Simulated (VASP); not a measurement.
# Cu5C2 in VASP: a series of runs, part 2 of 3

VASP 6.6.1. Earlier steps stand in the parts before.

**3. Single point, vdW-DF2**

Contents of INCAR:

```
SYSTEM = Cu5C2
  PREC = Accurate
  ENCUT = 520
  EDIFF = 1E-6
  ISMEAR = -1
  SIGMA = 0.05
  LREAL = .FALSE.
  LASPH = .TRUE.
  NELM = 60
  ALGO = Normal
  ISIF = 2
  LWAVE = .FALSE.
  LCHARG = .FALSE.
  GGA = ML
  LUSE_VDW = .TRUE.
  AGGAC = 0.0
  ZAB_VDW = -1.8867
```

Contents of KPOINTS:

```
Automatic mesh
0
G
  12 12 1
  0 0 0
```

Contents of POSCAR:

```
Cu5C2
1.0
    2.5560000000      0.0000000000      0.0000000000
   -1.2780000000      2.2135609321      0.0000000000
    0.0000000000      0.0000000000     24.2480000000
Cu C
5 2
Direct
    0.0000000000      0.0000000000      0.2680633454
    0.3333333333      0.6666666667      0.3541322996
    0.6666666667      0.3333333333      0.4402012537
    0.0000000000      0.0000000000      0.5262702079
    0.3333333333      0.6666666667      0.6123391620
    0.3333333333      0.6666666667      0.7319366546
    0.6666666667      0.3333333333      0.7319366546
```

Potentials or basis: VASP PAW PBE potentials, release 64 (Cu, C).

Run with:

```console
$ cat potpaw_PBE.64/Cu/POTCAR potpaw_PBE.64/C/POTCAR > POTCAR
$ mpirun -np 1 vasp_std > vasp.out
```

OUTCAR:

```text
SYSTEM = Cu5C2
   PREC = Accurate
   ENCUT = 520
   EDIFF = 1E-6
   ISMEAR = -1
   LREAL = .FALSE.
   LASPH = .TRUE.
   NELM = 60
   ISIF = 2
   GGA = ML

 ion  position               nearest neighbor table
   1  0.000  0.000  0.268-   2 2.56   2 2.56   2 2.56
   2  0.333  0.667  0.354-   3 2.56   3 2.56   3 2.56   1 2.56   1 2.56   1 2.56
   3  0.667  0.333  0.440-   2 2.56   2 2.56   2 2.56   4 2.56   4 2.56   4 2.56
   4  0.000  0.000  0.526-   5 2.56   5 2.56   5 2.56   3 2.56   3 2.56   3 2.56
   5  0.333  0.667  0.612-   4 2.56   4 2.56   4 2.56
   6  0.333  0.667  0.732-   7 1.48   7 1.48   7 1.48
   7  0.667  0.333  0.732-   6 1.48   6 1.48   6 1.48

  LATTYP: Found a hexagonal cell.
 ALAT       =     2.5560000000
 C/A-ratio  =     9.4866979656

  Lattice vectors:

 A1 = (   2.5560000000,   0.0000000000,   0.0000000000)
 A2 = (  -1.2780000000,   2.2135609321,   0.0000000000)
 A3 = (   0.0000000000,   0.0000000000,  24.2480000000)

Analysis of symmetry for initial positions (statically):
=====================================================================
 Subroutine PRICEL returns:
 Original cell was already a primitive cell.

 Routine SETGRP: Setting up the symmetry group for a
 hexagonal supercell.

 Subroutine GETGRP returns: Found  6 space group operations
 (whereof  6 operations were pure point group operations)
 out of a pool of 24 trial point group operations.

The static configuration has the point symmetry C_3v.

Analysis of symmetry for dynamics (positions and initial velocities):
=====================================================================
 Subroutine PRICEL returns:
 Original cell was already a primitive cell.

 Routine SETGRP: Setting up the symmetry group for a
 hexagonal supercell.

 Subroutine GETGRP returns: Found  6 space group operations
 (whereof  6 operations were pure point group operations)
 out of a pool of 24 trial point group operations.

[... 129 lines left out ...]
   GGA     = ML    functional components
   LHFCALC =     F    Hartree Fock is set to
   AEXX    =    0.0000 exact exchange contribution
   IVDW_NL    =     1    kernel type
   BPARAM     = 6.3000
   IVDW    =     0    specifies the selected vdW correction
   LEPSILON=     F    determine dielectric tensor
   LRPA    =     F    only Hartree local field effects (RPA)
 non-spin polarized calculation
  energy-cutoff  :      520.00
  volume of cell :      137.19
 maximum number of plane-waves:      3713
 NGX is ok and might be reduce to    20
   NGX =  9   NGY =  9   NGZ = 91

 number of electron      63.0000005 magnetization

 Free energy of the ion-electron system (eV)
  ---------------------------------------------------
  ext. energy  EPLUGINS =         0.00000000
  ---------------------------------------------------
  free energy    TOTEN  =       -15.99048954 eV

  energy without entropy =      -15.97505095  energy(sigma->0) =      -15.98277024

 E-fermi :   1.9634     XC(G=0):  -7.6614

 val. band max:        1.9335625575   @ k =   0.4167  -0.0000   0.0000
 cond. band min:       1.9864586784   @ k =   0.2500   0.0833   0.0000
 fundamental gap:      0.0528961208
 Fermi energy:         1.9633860451

 k-point     1 :       0.0000    0.0000    0.0000
  band No.  band energies     occupation
      1     -17.2311      2.00000
      2      -6.9700      2.00000
      3      -6.2807      2.00000
      4      -5.7356      2.00000
      5      -4.6728      2.00000
      6      -3.5594      2.00000
[... 749 lines left out ...]
     36       6.3867      0.00000
     37       7.3271      0.00000

------------------------ aborting loop because EDIFF is reached ----------------------------------------

  FORCE on cell =-STRESS in cart. coord.  units (eV):
  Direction    XX          YY          ZZ          XY          YZ          ZX
  --------------------------------------------------------------------------------------
  -------------------------------------------------------------------------------------
  Total        0.6197159      0.6197159      4.6817555      0.0000000      0.0000000      0.0000000
  in kB        7.2372736      7.2372736     54.6752849      0.0000000      0.0000000      0.0000000
  external PRESSURE =      23.0499440 kB  Pullay stress =       0.0000000 kB

 VOLUME and BASIS-vectors are now :
 -----------------------------------------------------------------------------
  energy-cutoff  :      520.00
  volume of cell :      137.19
      direct lattice vectors                 reciprocal lattice vectors
     2.556000000  0.000000000  0.000000000     0.391236307  0.225880387  0.000000000
    -1.278000000  2.213560932  0.000000000     0.000000000  0.451760774  0.000000000
     0.000000000  0.000000000 24.248000000     0.000000000  0.000000000  0.041240515

 POSITION                                       TOTAL-FORCE (eV/Angst)
 -----------------------------------------------------------------------------------
      0.00000      0.00000      6.50000        -0.000000      0.000000     -0.481093
     -0.00000      1.47571      8.58700         0.000000     -0.000000      0.045630
      1.27800      0.73785     10.67400         0.000000     -0.000000      0.021212
      0.00000      0.00000     12.76100        -0.000000      0.000000     -0.018630
     -0.00000      1.47571     14.84800        -0.000000     -0.000000      0.093044
     -0.00000      1.47571     17.74800        -0.000000      0.000000      0.105131
      1.27800      0.73785     17.74800        -0.000000      0.000000      0.234705
 -----------------------------------------------------------------------------------
    total drift:                                0.000002     -0.000000     -0.002648

  FREE ENERGIE OF THE ION-ELECTRON SYSTEM (eV)
  ---------------------------------------------------
  free  energy   TOTEN  =       -15.9904895413 eV

  energy  without entropy=      -15.9750509481  energy(sigma->0) =      -15.98277024

Total vdW correction in eV:     11.1149673
```

OSZICAR:

```text
N       E                     dE             d eps       ncg     rms          rms(c)
DAV:   1     0.606704932072E+03    0.60670E+03   -0.28073E+04  1406   0.232E+03
DAV:   2     0.696508463110E+02   -0.53705E+03   -0.51750E+03  1414   0.458E+02
DAV:   3    -0.128617864013E+02   -0.82513E+02   -0.75827E+02  1941   0.221E+02
[... 18 lines left out ...]
DAV:  22    -0.159903272494E+02   -0.36661E-04   -0.70127E-05  1895   0.155E-01    0.732E-03
DAV:  23    -0.159903977019E+02   -0.70453E-04   -0.13984E-05  1741   0.757E-02    0.347E-03
DAV:  24    -0.159904650289E+02   -0.67327E-04   -0.62231E-06  1233   0.372E-02    0.220E-03
DAV:  25    -0.159904890968E+02   -0.24068E-04   -0.48133E-06  1553   0.343E-02    0.174E-03
DAV:  26    -0.159904895413E+02   -0.44445E-06   -0.28117E-06  1254   0.300E-02
   1 F= -.15990490E+02 E0= -.15982770E+02  d E =-.154386E-01
```

Wall time 4.4 min (1 thread of Intel Xeon 6975P-C (Granite Rapids), shared host); peak memory 0.66 GiB.

Results:

- Free energy: -15.9905 eV
- Largest force: 0.481 eV/Å
- Band gap on the k mesh: none (metal or under the smearing width)

Forces in eV/Å, atoms in the order of the input:
```
Cu   0.000  0.000 -0.481
Cu   0.000  0.000  0.046
Cu   0.000  0.000  0.021
Cu   0.000  0.000 -0.019
Cu   0.000  0.000  0.093
C    0.000  0.000  0.105
C    0.000  0.000  0.235
```

Levels at points of the mesh, in eV from the Fermi level:
| k point | band 29 | band 30 | band 31 | band 32 | band 33 | band 34 | band 35 | band 36 |
| --- | --- | --- | --- | --- | --- | --- | --- | --- |
| (0.00, 0.00, 0.00) | -2.05 | -1.84 | -1.84 | -1.72 | -1.72 | -0.84 | 0.11 | 3.08 |
| (0.50, 0.00, 0.00) | -1.45 | -0.27 | 0.41 | 0.86 | 1.24 | 1.59 | 1.78 | 4.07 |

Caveat: the PAW data sets were made with another functional, which shifts forces and pressure a little.

**4. Single point, optB88-vdW**

Edit INCAR of step 3 so:

```diff
@@ -13,5 +13,6 @@
   LCHARG = .FALSE.
-  GGA = ML
+  GGA = BO
   LUSE_VDW = .TRUE.
   AGGAC = 0.0
-  ZAB_VDW = -1.8867
+  PARAM1 = 0.1833333333
+  PARAM2 = 0.22
```

KPOINTS is that of step 3.

POSCAR is that of step 3.

Run with:

```console
$ cat potpaw_PBE.64/Cu/POTCAR potpaw_PBE.64/C/POTCAR > POTCAR
$ mpirun -np 1 vasp_std > vasp.out
```

Wall time 4.4 min (1 thread of Intel Xeon 6975P-C (Granite Rapids), shared host); peak memory 0.65 GiB.

Results (log left out):

```yaml
Free_energy: -18.5077 eV
Largest_force: 0.172 eV/Å
Band_gap_on_the_k_mesh: none (metal or under the smearing width)
```

Forces in eV/Å, atoms in the order of the input:
```
Cu   0.000  0.000  0.005
Cu   0.000  0.000  0.039
Cu   0.000  0.000  0.015
Cu   0.000  0.000 -0.008
Cu   0.000  0.000 -0.172
C    0.000  0.000  0.008
C    0.000  0.000  0.112
```

Levels at points of the mesh, in eV from the Fermi level:
| k point | band 29 | band 30 | band 31 | band 32 | band 33 | band 34 | band 35 | band 36 |
| --- | --- | --- | --- | --- | --- | --- | --- | --- |
| (0.00, 0.00, 0.00) | -2.01 | -1.80 | -1.80 | -1.68 | -1.68 | -0.83 | 0.06 | 3.25 |
| (0.50, 0.00, 0.00) | -1.42 | -0.35 | 0.35 | 0.83 | 1.21 | 1.55 | 1.73 | 4.10 |

Caveat: the PAW data sets were made with another functional, which shifts forces and pressure a little.

**5. Single point, optB86b-vdW**

Edit INCAR of step 4 so:

```diff
@@ -13,6 +13,6 @@
   LCHARG = .FALSE.
-  GGA = BO
+  GGA = MK
   LUSE_VDW = .TRUE.
   AGGAC = 0.0
-  PARAM1 = 0.1833333333
-  PARAM2 = 0.22
+  PARAM1 = 0.1234
+  PARAM2 = 1.0
```

KPOINTS is that of step 4.

POSCAR is that of step 4.

Run with:

```console
$ cat potpaw_PBE.64/Cu/POTCAR potpaw_PBE.64/C/POTCAR > POTCAR
$ mpirun -np 1 vasp_std > vasp.out
```

Wall time 5.1 min (1 thread of Intel Xeon 6975P-C (Granite Rapids), shared host); peak memory 0.64 GiB.

It converged, with:

```yaml
Free_energy: -19.5768 eV
Largest_force: 0.224 eV/Å
Band_gap_on_the_k_mesh: none (metal or under the smearing width)
```

Forces in eV/Å, atoms in the order of the input:
```
Cu   0.000  0.000  0.114
Cu   0.000  0.000  0.026
Cu   0.000  0.000  0.018
Cu   0.000  0.000  0.007
Cu   0.000  0.000 -0.224
C    0.000  0.000 -0.017
C    0.000  0.000  0.076
```

Levels at points of the mesh, in eV from the Fermi level:
| k point | band 29 | band 30 | band 31 | band 32 | band 33 | band 34 | band 35 | band 36 |
| --- | --- | --- | --- | --- | --- | --- | --- | --- |
| (0.00, 0.00, 0.00) | -1.97 | -1.76 | -1.76 | -1.64 | -1.64 | -0.84 | 0.02 | 3.09 |
| (0.50, 0.00, 0.00) | -1.38 | -0.41 | 0.33 | 0.81 | 1.20 | 1.52 | 1.71 | 4.12 |

Caveat: the PAW data sets were made with another functional, which shifts forces and pressure a little.

[end of part 2 of 3]
